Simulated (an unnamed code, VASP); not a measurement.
# PtS2 in two plane-wave programs

Aim: how closely do two programs agree when they are given the same cell, functional and k mesh? The cell is taken from a series of runs on this material, whose earlier steps may have relaxed, scaled, displaced or heated it; both programs get it as it stands.

Method: plane waves, with VASP 6.6.1 beside it; PBE, in the unnamed code.

## Step 1: Set-up

The cell holds 3 atoms: 1 Pt and 2 S. Cell: a = 3.555 Å, b = 3.503 Å, c = 30.000 Å, α = 90.0°, β = 90.0°, γ = 120.5°. Vacuum lies along c.

## Step 2: VASP: zone-centre phonons, PBE, pair 1

Second derivatives magnify differences that forces hide, and they need a tight electronic threshold.

Lines of VASP's logs that name or quote its potential files are left out.

The input, INCAR:

```
SYSTEM = PtS2
PREC = Accurate
ENCUT = 500
EDIFF = 1E-08
NELM = 120
ISMEAR = 1
SIGMA = 0.2
LREAL = .FALSE.
ALGO = Normal
GGA = PE
NBANDS = 17
LASPH = .TRUE.
LORBIT = 11
LWAVE = .FALSE.
LCHARG = .FALSE.
ISIF = 2
IBRION = 8
GGA_COMPAT = .FALSE.
NELMDL = -8
KPAR = 2
```

The input, POSCAR:

```
PtS2
1.0
    3.5549436484      0.0000000000      0.0000000000
   -1.7774718242      3.0183054005      0.0000000000
    0.0000000000      0.0000000000     30.0000000000
Pt S
1 2
Direct
    0.3158081431      0.6316162862      0.3333333333
    0.6754292618      0.3508585236      0.3789207941
    0.6754292618      0.3508585236      0.2877458724
```

The input, KPOINTS:

```
Automatic mesh
0
Gamma
15 15 1
0 0 0
```

The projector-augmented-wave data sets are Pt and S (PBE family, release 64).

Command:

```console
mpirun -np 2 vasp_std
```

Numbers of over 12 decimals in the logs are rounded to 6 here.

Output:

```text
[banner, memory and clock lines left out]
running    2 mpi-ranks, on    1 nodes
 distrk:  each k-point on    1 cores,    2 groups
 distr:  one band on    1 cores,    1 groups

 POSCAR found type information on POSCAR PtS
 POSCAR found :  2 types and       3 ions
 LDA part: xc-table for (Slater+PW92), standard interpolation
 POSCAR, INCAR and KPOINTS ok, starting setup
 FFT: planning ... GRIDC
 FFT: planning ... GRID_SOFT
 FFT: planning ... GRID
 WAVECAR not read
 entering main loop
       N       E                     dE             d eps       ncg     rms          rms(c)
DAV:   1     0.174437013989E+03    0.17444E+03   -0.68169E+03  2176   0.883E+02
DAV:   2     0.547807320469E+01   -0.16896E+03   -0.16071E+03  3694   0.162E+02
DAV:   3    -0.143468287538E+02   -0.19825E+02   -0.19591E+02  2759   0.705E+01
DAV:   4    -0.147341940381E+02   -0.38737E+00   -0.38603E+00  3014   0.118E+01
DAV:   5    -0.147418061511E+02   -0.76121E-02   -0.76098E-02  3023   0.163E+00
DAV:   6    -0.147421183406E+02   -0.31219E-03   -0.31218E-03  3361   0.307E-01
DAV:   7    -0.147421243169E+02   -0.59763E-05   -0.59760E-05  3085   0.325E-02
DAV:   8    -0.147421245655E+02   -0.24855E-06   -0.24854E-06  3440   0.549E-03    0.176E+01
DAV:   9    -0.141435198581E+02    0.59860E+00   -0.10288E+01  2993   0.238E+01    0.135E+01
DAV:  10    -0.138108550205E+02    0.33266E+00   -0.36638E+00  2708   0.183E+01    0.516E+00
DAV:  11    -0.136749934542E+02    0.13586E+00   -0.42169E-01  2724   0.527E+00    0.741E-01
DAV:  12    -0.136695055926E+02    0.54879E-02   -0.41856E-02  2950   0.154E+00    0.235E-01
DAV:  13    -0.136696876656E+02   -0.18207E-03   -0.25203E-03  2825   0.354E-01    0.140E-01
DAV:  14    -0.136697077085E+02   -0.20043E-04   -0.34746E-04  2734   0.169E-01    0.835E-02
[...]
DAV:  24    -0.136696992155E+02   -0.47075E-06   -0.68425E-09  2423   0.304E-04    0.327E-04
DAV:  25    -0.136696998676E+02   -0.65208E-06   -0.15662E-08  2142   0.293E-04    0.131E-04
DAV:  26    -0.136697000987E+02   -0.23107E-06   -0.44551E-09  2367   0.217E-04    0.969E-05
DAV:  27    -0.136697002110E+02   -0.11239E-06   -0.86109E-10  2367   0.121E-04    0.944E-05
DAV:  28    -0.136697002665E+02   -0.55430E-07   -0.12660E-10  2321   0.684E-05    0.487E-05
DAV:  29    -0.136697002993E+02   -0.32826E-07    0.75359E-11  2253   0.448E-05    0.464E-05
DAV:  30    -0.136697003144E+02   -0.15065E-07    0.16794E-10  2267   0.355E-05    0.670E-06
DAV:  31    -0.136697003205E+02   -0.61705E-08    0.21920E-10  1988   0.156E-05
   1 F= -.13669700E+02 E0= -.13669211E+02  d E =-.146728E-02
 Linear response reoptimize wavefunctions to high precision
DAV:   1    -0.136697003238E+02   -0.33147E-08    0.24263E-10  2185   0.123E-05
DAV:   2    -0.136697003239E+02   -0.11823E-10    0.24999E-10  2122   0.248E-06
 Linear response DOF=           6
 Linear response progress:
  Degree of freedom:   1/  6
       N       E                     dE             d eps       ncg     rms          rms(c)
RMM:   1    -0.256716513864E+00   -0.25672E+00   -0.28334E-01  6995   0.330E+00
RMM:   2    -0.249305861372E+00    0.74107E-02   -0.85380E-03  6016   0.539E-01    0.223E-01
RMM:   3    -0.249400947635E+00   -0.95086E-04   -0.31719E-04  5990   0.114E-01    0.141E-01
RMM:   4    -0.250185161206E+00   -0.78421E-03   -0.51072E-04  6272   0.133E-01    0.239E-02
RMM:   5    -0.250115034786E+00    0.70126E-04   -0.29687E-05  6256   0.344E-02    0.968E-03
RMM:   6    -0.250103873562E+00    0.11161E-04   -0.62436E-06  6632   0.135E-02    0.194E-03
RMM:   7    -0.250099061166E+00    0.48124E-05   -0.58767E-07  6738   0.506E-03    0.838E-04
RMM:   8    -0.250093854117E+00    0.52070E-05   -0.11351E-07  6869   0.143E-03    0.496E-04
RMM:   9    -0.250090911026E+00    0.29431E-05   -0.62904E-08  6799   0.686E-04    0.131E-04
RMM:  10    -0.250089886414E+00    0.10246E-05    0.12194E-08  6867   0.203E-04    0.473E-05
RMM:  11    -0.250089911960E+00   -0.25546E-07    0.11916E-08  7043   0.106E-04    0.174E-05
RMM:  12    -0.250090110600E+00   -0.19864E-06   -0.10026E-08  6929   0.427E-05    0.473E-06
RMM:  13    -0.250090118310E+00   -0.77104E-08   -0.58901E-09  7146   0.193E-05    0.338E-06
 first order change of Fermi-energy   0.46614E-02
 force on displaced ion       1 direction 1 :  -3.790  -0.041   0.000
 Linear response progress:
  Degree of freedom:   2/  6
       N       E                     dE             d eps       ncg     rms          rms(c)
RMM:   1    -0.255325530691E+00   -0.25533E+00   -0.27991E-01  3885   0.329E+00
RMM:   2    -0.249514100408E+00    0.58114E-02   -0.76686E-03  3389   0.511E-01    0.220E-01
RMM:   3    -0.249336364204E+00    0.17774E-03   -0.77456E-04  3374   0.159E-01    0.128E-01
RMM:   4    -0.249554351535E+00   -0.21799E-03   -0.62402E-04  3743   0.138E-01    0.671E-02
RMM:   5    -0.249765360813E+00   -0.21101E-03   -0.15010E-04  3666   0.692E-02    0.204E-02
RMM:   6    -0.249743529374E+00    0.21831E-04   -0.26845E-05  3657   0.297E-02    0.449E-03
RMM:   7    -0.249732707354E+00    0.10822E-04   -0.92022E-07  3874   0.666E-03    0.137E-03
RMM:   8    -0.249717570600E+00    0.15137E-04   -0.27176E-07  3811   0.277E-03    0.605E-04
RMM:   9    -0.249709537210E+00    0.80334E-05   -0.14495E-08  3846   0.758E-04    0.183E-04
RMM:  10    -0.249708553274E+00    0.98394E-06   -0.64395E-09  3883   0.369E-04    0.142E-04
[...]
RMM:   4    -0.288099982414E+00    0.42533E-02   -0.31709E-03  3924   0.233E-01    0.143E-01
RMM:   5    -0.288575270071E+00   -0.47529E-03   -0.16602E-04  3742   0.898E-02    0.186E-02
RMM:   6    -0.288653090367E+00   -0.77820E-04   -0.66113E-06  3826   0.176E-02    0.790E-03
RMM:   7    -0.288648216695E+00    0.48737E-05   -0.52123E-06  3833   0.961E-03    0.291E-03
RMM:   8    -0.288643514612E+00    0.47021E-05   -0.28537E-07  3919   0.262E-03    0.137E-03
RMM:   9    -0.288638449080E+00    0.50655E-05   -0.46015E-07  3915   0.166E-03    0.295E-04
RMM:  10    -0.288639037539E+00   -0.58846E-06    0.11591E-09  3935   0.542E-04    0.207E-04
RMM:  11    -0.288639394951E+00   -0.35741E-06    0.59499E-08  3860   0.706E-04    0.116E-04
RMM:  12    -0.288639387924E+00    0.70275E-08    0.41636E-07  4005   0.264E-04    0.810E-05
RMM:  13    -0.288639182660E+00    0.20526E-06    0.15809E-07  4018   0.266E-04    0.330E-05
RMM:  14    -0.288639195728E+00   -0.13069E-07    0.16377E-07  4064   0.124E-04    0.197E-05
RMM:  15    -0.288639087881E+00    0.10785E-06   -0.30803E-08  4097   0.113E-04    0.111E-05
RMM:  16    -0.288639093085E+00   -0.52043E-08    0.18306E-07  4142   0.680E-05    0.744E-06
RMM:  17    -0.288639114510E+00   -0.21425E-07    0.86259E-08  4193   0.683E-05    0.435E-06
RMM:  18    -0.288639129342E+00   -0.14832E-07   -0.16507E-09  4154   0.390E-05    0.258E-06
RMM:  19    -0.288639117618E+00    0.11723E-07    0.41992E-08  4000   0.352E-05    0.130E-06
RMM:  20    -0.288639118801E+00   -0.11828E-08    0.43677E-09  3864   0.251E-05    0.547E-07
 first order change of Fermi-energy  -0.72444E-04
 force on displaced ion       1 direction 3 :   0.000  -0.002  -2.173
 Linear response progress:
  Degree of freedom:   4/  6
       N       E                     dE             d eps       ncg     rms          rms(c)
RMM:   1    -0.987026656086E-01   -0.98703E-01    0.16583E-02  9423   0.204E+00
RMM:   2    -0.970078251501E-01    0.16948E-02   -0.29368E-03  6309   0.331E-01    0.148E-01
RMM:   3    -0.971432408037E-01   -0.13542E-03   -0.14037E-04  6245   0.740E-02    0.807E-02
RMM:   4    -0.974044043732E-01   -0.26116E-03   -0.68424E-05  6817   0.449E-02    0.209E-02
RMM:   5    -0.974040334041E-01    0.37097E-06   -0.12964E-05  6876   0.166E-02    0.121E-02
RMM:   6    -0.973906911886E-01    0.13342E-04   -0.22724E-06  6763   0.863E-03    0.310E-03
RMM:   7    -0.973814919254E-01    0.91993E-05   -0.16538E-07  6918   0.273E-03    0.115E-03
RMM:   8    -0.973864823544E-01   -0.49904E-05   -0.21153E-07  6884   0.118E-03    0.342E-04
RMM:   9    -0.973867882137E-01   -0.30586E-06   -0.28601E-09  6986   0.366E-04    0.148E-04
RMM:  10    -0.973865643937E-01    0.22382E-06   -0.58154E-09  6988   0.138E-04    0.739E-05
RMM:  11    -0.973864117640E-01    0.15263E-06    0.28766E-08  6997   0.101E-04    0.116E-05
RMM:  12    -0.973864976218E-01   -0.85858E-07    0.10008E-08  7267   0.333E-05    0.667E-06
RMM:  13    -0.973865319816E-01   -0.34360E-07    0.31648E-08  7048   0.258E-05    0.200E-06
RMM:  14    -0.973865375609E-01   -0.55793E-08    0.43434E-08  7246   0.199E-05    0.121E-06
 first order change of Fermi-energy  -0.23178E-02
 force on displaced ion       2 direction 1 :  -2.608   0.029   0.040
 Linear response progress:
  Degree of freedom:   5/  6
       N       E                     dE             d eps       ncg     rms          rms(c)
RMM:   1    -0.980629723809E-01   -0.98063E-01    0.97545E-04  5224   0.199E+00
RMM:   2    -0.961612253800E-01    0.19017E-02   -0.27927E-03  3567   0.317E-01    0.123E-01
RMM:   3    -0.962840178523E-01   -0.12279E-03   -0.30064E-04  3867   0.915E-02    0.843E-02
RMM:   4    -0.962864330667E-01   -0.24152E-05   -0.28611E-04  3895   0.682E-02    0.701E-02
RMM:   5    -0.962912423868E-01   -0.48093E-05   -0.61442E-05  3852   0.385E-02    0.160E-02
RMM:   6    -0.963128655388E-01   -0.21623E-04   -0.58784E-06  3864   0.159E-02    0.580E-03
RMM:   7    -0.963155784987E-01   -0.27130E-05   -0.39339E-07  3856   0.470E-03    0.184E-03
RMM:   8    -0.963138932686E-01    0.16852E-05    0.14121E-07  3895   0.140E-03    0.704E-04
RMM:   9    -0.963147736551E-01   -0.88039E-06    0.15946E-08  3906   0.560E-04    0.155E-04
RMM:  10    -0.963149372485E-01   -0.16359E-06   -0.41429E-08  3987   0.182E-04    0.851E-05
RMM:  11    -0.963147894829E-01    0.14777E-06    0.60873E-09  3954   0.190E-04    0.391E-05
RMM:  12    -0.963147980710E-01   -0.85881E-08   -0.31252E-08  4064   0.102E-04    0.272E-05
 first order change of Fermi-energy  -0.55258E+00
 force on displaced ion       2 direction 2 :  -0.000  -1.108   1.421
 Linear response progress:
  Degree of freedom:   6/  6
       N       E                     dE             d eps       ncg     rms          rms(c)
RMM:   1    -0.143930905368E+00   -0.14393E+00    0.66922E-04  5014   0.197E+00
RMM:   2    -0.142218222751E+00    0.17127E-02   -0.26278E-03  3616   0.324E-01    0.317E-01
RMM:   3    -0.142676449069E+00   -0.45823E-03   -0.16013E-03  3923   0.173E-01    0.232E-01
RMM:   4    -0.142163928708E+00    0.51252E-03   -0.18690E-03  4006   0.175E-01    0.184E-01
RMM:   5    -0.141658538405E+00    0.50539E-03   -0.22691E-04  3853   0.703E-02    0.203E-02
RMM:   6    -0.141664088943E+00   -0.55505E-05   -0.12555E-05  3882   0.189E-02    0.918E-03
RMM:   7    -0.141663312236E+00    0.77671E-06   -0.22876E-06  3813   0.106E-02    0.446E-03
RMM:   8    -0.141660285929E+00    0.30263E-05   -0.16427E-07  3847   0.317E-03    0.110E-03
RMM:   9    -0.141657327433E+00    0.29585E-05   -0.89931E-08  3920   0.899E-04    0.440E-04
RMM:  10    -0.141656251233E+00    0.10762E-05   -0.69516E-08  3934   0.571E-04    0.172E-04
RMM:  11    -0.141656133484E+00    0.11775E-06    0.59006E-08  3923   0.256E-04    0.801E-05
RMM:  12    -0.141655625680E+00    0.50780E-06    0.20938E-07  3982   0.336E-04    0.506E-05
RMM:  13    -0.141655380263E+00    0.24542E-06    0.72911E-07  4061   0.171E-04    0.253E-05
RMM:  14    -0.141655369573E+00    0.10690E-07    0.39726E-07  4045   0.972E-05    0.127E-05
RMM:  15    -0.141655390809E+00   -0.21236E-07    0.21596E-07  4029   0.701E-05    0.662E-06
RMM:  16    -0.141655397057E+00   -0.62476E-08    0.19166E-07  4073   0.437E-05    0.380E-06
RMM:  17    -0.141655397497E+00   -0.43991E-09    0.10820E-07  4047   0.471E-05    0.263E-06
RMM:  18    -0.141655407356E+00   -0.98588E-08    0.59393E-08  4049   0.370E-05    0.189E-06
 first order change of Fermi-energy  -0.95502E+00
 force on displaced ion       2 direction 3 :  -0.000   1.379  -5.923
 Linear response finished
```

Parts of OUTCAR (step 2):

```text
ion  position               nearest neighbor table
   1  0.316  0.632  0.333-   2 2.40   2 2.40   3 2.40   3 2.40   2 2.57   3 2.57
   2  0.675  0.351  0.379-   1 2.40   1 2.40   1 2.57   3 2.74
   3  0.675  0.351  0.288-   1 2.40   1 2.40   1 2.57   2 2.74

  LATTYP: Found a base centered orthorhombic cell.
 ALAT       =     3.5549436484
 B/A-ratio  =     1.6980890270
 C/A-ratio  =     8.4389523343

 Subroutine GETGRP returns: Found  4 space group operations
 (whereof  2 operations were pure point group operations)

The static configuration has the point symmetry C_1h.
 The point group associated with its full space group is C_2v.

 Found     64 irreducible k-points:

   k-points           NKPTS =     64   k-points in BZ     NKDIM =     64   number of bands    NBANDS=     17

   dimension x,y,z NGX =    28 NGY =   28 NGZ =  224
   dimension x,y,z NGXF=    56 NGYF=   56 NGZF=  448

   ENCUT  =  500.0 eV  36.75 Ry    6.06 a.u.   6.48  6.39 54.70*2*pi/ulx,y,z

   NELECT =      22.0000    total number of electrons

 k-points in reciprocal lattice and weights: Automatic mesh
   0.00000000  0.00000000  0.00000000       0.004
   0.06666667 -0.00000000  0.00000000       0.018
   0.13333333 -0.00000000  0.00000000       0.018
   0.20000000 -0.00000000  0.00000000       0.018
   0.26666667 -0.00000000  0.00000000       0.018
   0.33333333 -0.00000000  0.00000000       0.018
   0.40000000 -0.00000000  0.00000000       0.018
   0.46666667 -0.00000000  0.00000000       0.018
   0.00000000  0.06666667  0.00000000       0.009
[...]
0.00000000  0.46666667  0.00000000       0.009
   0.06666667  0.46666667  0.00000000       0.009

 average (electrostatic) potential at core
       1 -77.8764       2 -95.6511       3 -95.6511

  Total       -0.2230189     -0.2864542     -0.1502638      0.0000000      0.0000000      0.0000000
  in kB       -1.1100309     -1.4257674     -0.7479071      0.0000000      0.0000000      0.0000000
  external PRESSURE =      -1.0945684 kB  Pullay stress =       0.0000000 kB

  energy-cutoff  :      500.00
  volume of cell :      321.90
      direct lattice vectors                 reciprocal lattice vectors
     3.554943648  0.000000000  0.000000000     0.281298411  0.165655868  0.000000000
    -1.777471824  3.018305401  0.000000000     0.000000000  0.331311735  0.000000000
     0.000000000  0.000000000 30.000000000     0.000000000  0.000000000  0.033333333

 POSITION                                       TOTAL-FORCE (eV/Angst)
 -----------------------------------------------------------------------------------
      0.00000      1.90641     10.00000        -0.000000     -0.013857      0.000000
      1.77747      1.05900     11.36762         0.000000      0.006929     -0.044854
      1.77747      1.05900      8.63238         0.000000      0.006929      0.044854
 -----------------------------------------------------------------------------------
    total drift:                               -0.000000      0.000050      0.000016

 Eigenvectors and eigenvalues of the dynamical matrix
 ----------------------------------------------------

   1 f  =    9.094916 THz    57.145043 2PiTHz  303.373747 cm-1    37.613534 meV
             X         Y         Z           dx          dy          dz
      0.000000  1.906411 10.000000    -0.000000   -0.049714    0.000000
      1.777472  1.058998 11.367624    -0.000000    0.061284   -0.703568
      1.777472  1.058998  8.632376     0.000000    0.061284    0.703568

   2 f  =    5.129391 THz    32.228915 2PiTHz  171.098073 cm-1    21.213448 meV
             X         Y         Z           dx          dy          dz
      0.000000  1.906411 10.000000     0.000000   -0.000000   -0.376971
      1.777472  1.058998 11.367624     0.000000   -0.461644    0.464577
      1.777472  1.058998  8.632376    -0.000000    0.461644    0.464577

   3 f  =    5.029187 THz    31.599314 2PiTHz  167.755620 cm-1    20.799037 meV
             X         Y         Z           dx          dy          dz
      0.000000  1.906411 10.000000    -0.000000   -0.000000   -0.000000
      1.777472  1.058998 11.367624    -0.707107   -0.000000    0.000000
      1.777472  1.058998  8.632376     0.707107    0.000000    0.000000

   4 f  =    4.383764 THz    27.544004 2PiTHz  146.226640 cm-1    18.129785 meV
             X         Y         Z           dx          dy          dz
      0.000000  1.906411 10.000000    -0.497101    0.000000    0.000000
      1.777472  1.058998 11.367624     0.613552    0.000000    0.000000
      1.777472  1.058998  8.632376     0.613552    0.000000    0.000000

   5 f  =    3.770817 THz    23.692743 2PiTHz  125.780922 cm-1    15.594840 meV
             X         Y         Z           dx          dy          dz
      0.000000  1.906411 10.000000     0.000000   -0.494938    0.000000
      1.777472  1.058998 11.367624    -0.000000    0.610350    0.070651
      1.777472  1.058998  8.632376    -0.000000    0.610350   -0.070651

   6 f/i=    0.000178 THz     0.001115 2PiTHz    0.005922 cm-1     0.000734 meV
             X         Y         Z           dx          dy          dz
      0.000000  1.906411 10.000000     0.000000    0.000000    0.867554
      1.777472  1.058998 11.367624     0.000000   -0.000306    0.351675
      1.777472  1.058998  8.632376     0.000000    0.000306    0.351675

   7 f/i=    0.000194 THz     0.001218 2PiTHz    0.006466 cm-1     0.000802 meV
             X         Y         Z           dx          dy          dz
      0.000000  1.906411 10.000000     0.000000    0.867505   -0.000000
      1.777472  1.058998 11.367624     0.000000    0.351735   -0.000011
      1.777472  1.058998  8.632376     0.000000    0.351735    0.000011

   8 f/i=    0.001536 THz     0.009652 2PiTHz    0.051243 cm-1     0.006353 meV
             X         Y         Z           dx          dy          dz
      0.000000  1.906411 10.000000     0.867693   -0.000000   -0.000000
      1.777472  1.058998 11.367624     0.351503   -0.000000   -0.000000
      1.777472  1.058998  8.632376     0.351503   -0.000000   -0.000000

   9 f/i=    3.107260 THz    19.523492 2PiTHz  103.647045 cm-1    12.850590 meV
             X         Y         Z           dx          dy          dz
      0.000000  1.906411 10.000000    -0.000000    0.000000    0.324413
      1.777472  1.058998 11.367624    -0.000000   -0.535616   -0.400616
      1.777472  1.058998  8.632376    -0.000000    0.535616   -0.400616

 ELASTIC MODULI CONTR FROM IONIC RELAXATION (kBar)
 Direction    XX          YY          ZZ          XY          YZ          ZX
 --------------------------------------------------------------------------------
 XX        -208.5388   -131.7151   -193.2365      0.0000      0.0000      0.0000
 YY        -131.7151    -90.8557   -135.3569      0.0000      0.0000      0.0000
 ZZ        -193.2365   -135.3569   -202.1643      0.0000      0.0000      0.0000
 XY           0.0000      0.0000      0.0000    -82.6001     -0.0000      0.0000
 YZ           0.0000      0.0000      0.0000     -0.0000    -33.8972     -0.0000
 ZX           0.0000      0.0000      0.0000      0.0000     -0.0000    -55.0418
 --------------------------------------------------------------------------------
```

[end of part 1 of 2]

[Lines on the potential files, build, host, timing and source positions are cut from VASP's logs without a mark.]

[Logs are printed without paths, hosts, clocks, repeated set-up lines and the standing remarks that a program may print on its own settings, such as how far it seeks lower states.]

[Hosts, paths, dates, database ids (printed as entryN), source tags and the programs' standing remarks are cut or masked in the printed files.]

[VASP runs that did not converge can be left out without a line of their own.]
